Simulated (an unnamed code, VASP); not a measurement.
## One calculation of SnCl3, two programs

INCAR

```
PREC = Accurate
ENCUT = 520
EDIFF = 1E-7
ISMEAR = 0
SIGMA = 0.1
LREAL = False
LASPH = True
NELM = 60
ALGO = Normal
ISIF = 2
LWAVE = False
LCHARG = False
GGA = PE
NBANDS = 26
```

Contents of KPOINTS:

```
regular mesh
0
Gamma
  6 6 2
```

Contents of POSCAR:

```
SnCl3
1.0
    3.3445445900      0.0000000000      0.0000000000
   -1.6722723000      2.8964605800      0.0000000000
    0.0000000000      0.0000000000     10.4946458700
Sn Cl
1 3
Direct
    0.0000000000      0.0000000000      0.0000000000
    0.0000000000      0.0000000000      0.5000000000
    0.6666666700      0.3333333300      0.2591339900
    0.6666666700      0.3333333300      0.7408660100
```

Input for the unnamed code:

```yaml
crystal:
  lattice:
    - [3.34454459, 0.0, 0.0]
    - [-1.6722723, 2.89646058, 0.0]
    - [0.0, 0.0, 10.49464587]
  atoms:
    - { symbol: Sn, position: [0.0, 0.0, 0.0] }
    - { symbol: Cl, position: [0.0, 0.0, 0.5] }
    - { symbol: Cl, position: [0.66666667, 0.33333333, 0.25913399] }
    - { symbol: Cl, position: [0.66666667, 0.33333333, 0.74086601] }
basis:
  ecutwfc: 420
kpoints:
  mp_grid: { grid: [6, 6, 2] }
hamiltonian:
  xc: pbe
scf:
  occupations: { method: gaussian, width: 0.1 }
  lower_state_search: "off"
output:
  forces: true
  stress: true
  eigenvalues: true
```

Change from the starting cell: species swapped into the HgAu3 type (P-6m2, No. 187).

Alike in both runs: task single point; functional PBE; k mesh 6 × 6 × 2; occupations gaussian, width 0.1 eV; no spin polarisation.

```csv
,VASP,unnamed code
version,VASP 6.6.1,unnamed code
potentials or method,"VASP PAW PBE potentials, release 64 (Sn_d, Cl)","scalar-relativistic, plane waves, PAW"
plane-wave cutoff (eV),520,420
valence electrons in the cell,35,35
```

The unnamed code gave:

- gap on the k mesh at the Fermi level (eV): none
- pressure (GPa): -3.1
- largest component of the traceless stress (GPa): 7.68
- rms of the force components (eV/Å): 0.485

Task: Which values does VASP return?

Result: gap on the k mesh at the Fermi level (eV): none; pressure (GPa): -3.1; largest component of the traceless stress (GPa): 7.69; rms of the force components (eV/Å): 0.487.

Atom by atom the forces differ by 0.001 eV/Å (rms over components). A gap of «none» marks a metal or a gap that the smearing closes.

Caveats: the k mesh is coarse (spacing up to 0.36 Å⁻¹), so the values aren't converged; an odd number of electrons without spin polarisation forces a metal; a magnetic or distorted state may lie lower.

Cost of the runs:

|  | unnamed code | VASP |
| --- | --- | --- |
| wall time | 1.6 s | not given |
| run on | 1 thread | 1 core |
| processor | Intel Xeon 6975P-C (Granite Rapids) | Intel Xeon Platinum 8259CL (Skylake/Cascade Lake) |
| launch command | `dft run input.yaml --threads 1 --pin off --max-ram 2048MiB --backend cpu --events-out ev --progress --plain --runs-dir out` | `mpirun -np 1 vasp_std > vasp.out` |

Each run was timed once on a host shared with other jobs, which can slow it. A run may also have computed things that aren't shown. The unnamed code was a development build. These times show the scale of the cost.
